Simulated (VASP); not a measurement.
Calculation: PBE GGA, VASP's PBE PAW potentials (set 64) (plane waves; VASP 6.6.1).

VASP ran on this input.

INCAR:
```
ALGO=Normal
DIPOL=0.5 0.5 0.5
EDIFF=1E-5
EDIFFG=-0.03
ENCUT=400
GGA=PE
IBRION=2
IDIPOL=3
ISIF=2
ISMEAR=1
LASPH=.TRUE.
LCHARG=.FALSE.
LDIPOL=.TRUE.
LMAXMIX=4
LREAL=.FALSE.
LWAVE=.TRUE.
NELM=100
NELMIN=4
NSW=50
PREC=Normal
SIGMA=0.1
SYSTEM=Pb(111) slab
```

File POSCAR:
```
Pb(111) slab
1
    3.5561336455     0.0000000000     0.0000000000
   -1.7780663148     3.0797021456    -0.0000000000
   -0.0000000000    -0.0000000000    29.7576462130
Pb
5
Direct
  0.6666670000   0.3333330000   0.3048520000
  0.3333330000   0.6666670000   0.4024260000
  0.0000000000   0.0000000000   0.5000000000
  0.6666670000   0.3333330000   0.5975740000
  0.3333330000   0.6666670000   0.6951480000
```

### KPOINTS
```
Automatic mesh
0
G
  9 9 1
0 0 0
```

POTCAR, in this order: Pb_d (PBE.64 set). Program: vasp_std.

Unless said otherwise, spin-orbit coupling is left out, though it shifts the bands of the heavy elements here.

### Question
Estimate the energy per atom (σ→0), band gap (on the k-mesh).

### Answer

```
Item                                                        Result
------------------------  ----------------------------------------
energy per atom (σ→0)                               -3.493 eV/atom
band gap (on the k-mesh)  none (metal, semimetal or under 0.01 eV)
```

### OSZICAR
```
...
DAV:   2    -0.174669071083E+02   -0.12169E+00   -0.12875E+00  1568   0.843E+00    0.295E-01
DAV:   3    -0.174663066994E+02    0.60041E-03   -0.18183E-02  1530   0.218E+00    0.209E-01
DAV:   4    -0.174660825901E+02    0.22411E-03   -0.33812E-03  1508   0.926E-01    0.172E-01
DAV:   5    -0.174658476652E+02    0.23492E-03   -0.20162E-03  1182   0.595E-01    0.705E-02
DAV:   6    -0.174658959802E+02   -0.48315E-04   -0.22780E-04  1346   0.134E-01    0.355E-02
DAV:   7    -0.174659079082E+02   -0.11928E-04   -0.23074E-05   700   0.115E-01    0.853E-03
DAV:   8    -0.174659105843E+02   -0.26761E-05   -0.21681E-05   636   0.590E-02
   5 F= -.17465911E+02 E0= -.17465321E+02  d E =-.449948E-01
```

The cell is a thin slab with vacuum, built from Pb (fcc): (111) face.
